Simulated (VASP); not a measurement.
Level of theory: PBEsol GGA, VASP's PBE PAW potentials (set 64) (plane waves; VASP).

The input files of a VASP run:

### POSCAR
```
Si
1
    5.3572812284     0.0000000000     0.0000000000
    0.0000000000     3.8537688080     0.0000000000
    0.0000000000     0.0000000000     3.8640212985
Si
4
Direct
  0.0002086937   0.0000000000   0.0000000000
  0.2497913063   0.0000000000   0.5000000000
  0.5002086937   0.5000000000   0.5000000000
  0.7497913063   0.5000000000   0.0000000000
```

INCAR:
```
SYSTEM = Si
PREC = Accurate
ENCUT = 500
EDIFF = 1E-6
NELM = 100
ALGO = Normal
LREAL = .FALSE.
LASPH = .TRUE.
ISMEAR = 0
SIGMA = 0.05
GGA = PS
LWAVE = .FALSE.
LCHARG = .FALSE.
IBRION = 2
ISIF = 3
NSW = 30
EDIFFG = -0.01
LATTICE_CONSTRAINTS = .FALSE. .FALSE. .TRUE.
```

KPOINTS:
```
Regular mesh
0
Gamma
 4 6 6
```

POTCAR, in this order: Si (PBE.64 set). Program: vasp_std.

Output

File OUTCAR:
```
 ion  position               nearest neighbor table
   1  0.000  0.000  0.000-   4 2.35   4 2.35   2 2.35   2 2.35
   2  0.250  0.000  0.500-   3 2.35   3 2.35   1 2.35   1 2.35
   3  0.500  0.500  0.500-   2 2.35   2 2.35   4 2.35   4 2.35
   4  0.750  0.500  0.000-   1 2.35   1 2.35   3 2.35   3 2.35
  LATTYP: Found a simple orthorhombic cell.
 ALAT       =     3.8537688080
 B/A-ratio  =     1.0026603803
 C/A-ratio  =     1.3901407934
 Subroutine PRICEL returns following result:
  LATTYP: Found a body centered orthorhombic cell.
 ALAT       =     3.8537688080
 B/A-ratio  =     1.0026603803
 C/A-ratio  =     1.3901407934
 Subroutine GETGRP returns: Found  8 space group operations
The static configuration has the point symmetry C_2v.
 The point group associated with its full space group is D_2h.
The dynamic configuration has the point symmetry C_2v.
 Subroutine INISYM returns: Found  8 space group operations
 Subroutine IBZKPT returns following result:
 Found     48 irreducible k-points:

 Following reciprocal coordinates:
            Coordinates               Weight
  0.000000  0.000000  0.000000      1.000000
  0.250000  0.000000  0.000000      2.000000
  0.500000  0.000000  0.000000      1.000000
  0.000000  0.166667  0.000000      2.000000
  0.250000  0.166667  0.000000      4.000000
  0.500000  0.166667  0.000000      2.000000
  0.000000  0.333333  0.000000      2.000000
  0.250000  0.333333  0.000000      4.000000
  0.500000  0.333333  0.000000      2.000000
  0.000000  0.500000  0.000000      1.000000
  0.250000  0.500000  0.000000      2.000000
  0.500000  0.500000  0.000000      1.000000
  0.000000  0.000000  0.166667      2.000000
  0.250000  0.000000  0.166667      4.000000
  0.500000  0.000000  0.166667      2.000000
  0.000000  0.166667  0.166667      4.000000
  0.250000  0.166667  0.166667      8.000000
  0.500000  0.166667  0.166667      4.000000
  0.000000  0.333333  0.166667      4.000000
  0.250000  0.333333  0.166667      8.000000
  0.500000  0.333333  0.166667      4.000000
  0.000000  0.500000  0.166667      2.000000
  0.250000  0.500000  0.166667      4.000000
  0.500000  0.500000  0.166667      2.000000
  0.000000  0.000000  0.333333      2.000000
  0.250000  0.000000  0.333333      4.000000
  0.500000  0.000000  0.333333      2.000000
  0.000000  0.166667  0.333333      4.000000
  0.250000  0.166667  0.333333      8.000000
  0.500000  0.166667  0.333333      4.000000
  0.000000  0.333333  0.333333      4.000000
  0.250000  0.333333  0.333333      8.000000
  0.500000  0.333333  0.333333      4.000000
  0.000000  0.500000  0.333333      2.000000
  0.250000  0.500000  0.333333      4.000000
  0.500000  0.500000  0.333333      2.000000
  0.000000  0.000000  0.500000      1.000000
  0.250000  0.000000  0.500000      2.000000
  0.500000  0.000000  0.500000      1.000000
  0.000000  0.166667  0.500000      2.000000
   k-points           NKPTS =     48   k-points in BZ     NKDIM =     48   number of bands    NBANDS=     12
   number of dos      NEDOS =    301   number of ions     NIONS =      4
   total plane-waves  NPLWV =  31360
   dimension x,y,z NGX =    40 NGY =   28 NGZ =   28
   dimension x,y,z NGXF=    80 NGYF=   56 NGZF=   56
   ions per type =               4
   PREC   = accura    normal or accurate (medium, high low for compatibility)
   ISTART =      0    job   : 0-new  1-cont  2-samecut
   ICHARG =      2    charge: 1-file 2-atom 10-const
   ISPIN  =      1    spin polarized calculation?
   LNONCOLLINEAR =      F non collinear calculations
...
```

File OSZICAR:
```
       N       E                     dE             d eps       ncg     rms          rms(c)
DAV:   1     0.273174825176E+02    0.27317E+02   -0.59268E+03  1152   0.103E+03
DAV:   2    -0.211842064857E+02   -0.48502E+02   -0.44809E+02  1568   0.139E+02
DAV:   3    -0.233790181975E+02   -0.21948E+01   -0.21592E+01  1508   0.283E+01
DAV:   4    -0.234174971351E+02   -0.38479E-01   -0.38418E-01  1388   0.442E+00
DAV:   5    -0.234184843410E+02   -0.98721E-03   -0.98585E-03  1436   0.613E-01    0.707E+00
DAV:   6    -0.231049088353E+02    0.31358E+00   -0.14929E-01  1288   0.215E+00    0.426E+00
DAV:   7    -0.229628067520E+02    0.14210E+00   -0.28779E-01  1304   0.304E+00    0.253E-01
DAV:   8    -0.229638412026E+02   -0.10345E-02   -0.15963E-02  1368   0.859E-01    0.908E-02
DAV:   9    -0.229639631096E+02   -0.12191E-03   -0.51430E-04  1424   0.156E-01    0.784E-02
DAV:  10    -0.229640046490E+02   -0.41539E-04   -0.11892E-04  1336   0.695E-02    0.352E-02
DAV:  11    -0.229640051847E+02   -0.53572E-06   -0.26177E-06  1328   0.119E-02
   1 F= -.22964005E+02 E0= -.22964005E+02  d E =-.229640E+02
```

OUTCAR:
```
------------------------ aborting loop because EDIFF is reached ----------------------------------------
  FORCE on cell =-STRESS in cart. coord.  units (eV):
  Direction    XX          YY          ZZ          XY          YZ          ZX
  --------------------------------------------------------------------------------------
  Total        0.7885933      0.1821518     -0.0051822      0.0000000      0.0000000      0.0000000
  in kB       15.8377708      3.6582592     -0.1040764      0.0000000      0.0000000      0.0000000
  external PRESSURE =       6.4639845 kB  Pullay stress =       0.0000000 kB
  volume of cell :       79.78
      direct lattice vectors                 reciprocal lattice vectors
     5.357281228  0.000000000  0.000000000     0.186661845  0.000000000  0.000000000
     0.000000000  3.853768808  0.000000000     0.000000000  0.259486246  0.000000000
     0.000000000  0.000000000  3.864021298     0.000000000  0.000000000  0.258797745
 POSITION                                       TOTAL-FORCE (eV/Angst)
 -----------------------------------------------------------------------------------
      0.00112      0.00000      0.00000        -0.002838     -0.000000      0.000000
      1.33820      0.00000      1.93201         0.002838      0.000000     -0.000000
      2.67976      1.92688      1.93201        -0.002838      0.000000      0.000000
      4.01684      1.92688      0.00000         0.002838      0.000000     -0.000000
 -----------------------------------------------------------------------------------
    total drift:                               -0.000000     -0.000000      0.000000
  FREE ENERGIE OF THE ION-ELECTRON SYSTEM (eV)
  ---------------------------------------------------
  free  energy   TOTEN  =       -22.9640051847 eV

  energy  without entropy=      -22.9640051136  energy(sigma->0) =      -22.96400515

 reached required accuracy - stopping structural energy minimisation
```
(Selected blocks of OUTCAR.)

The compound is Si in the diamond structure. This is a bulk cell without vacuum, strained as a (110) film would be: the first two sides are held and the third is free. The nominal in-plane strains of -1 % and +0 % are not counted from cubic silicon, but from a reference cell that is itself slightly off cubic. Against cubic silicon the first side is compressed by more than 1 % and the second is slightly stretched. The k-mesh is coarse and unequal along the sides, so the small stresses are rough.
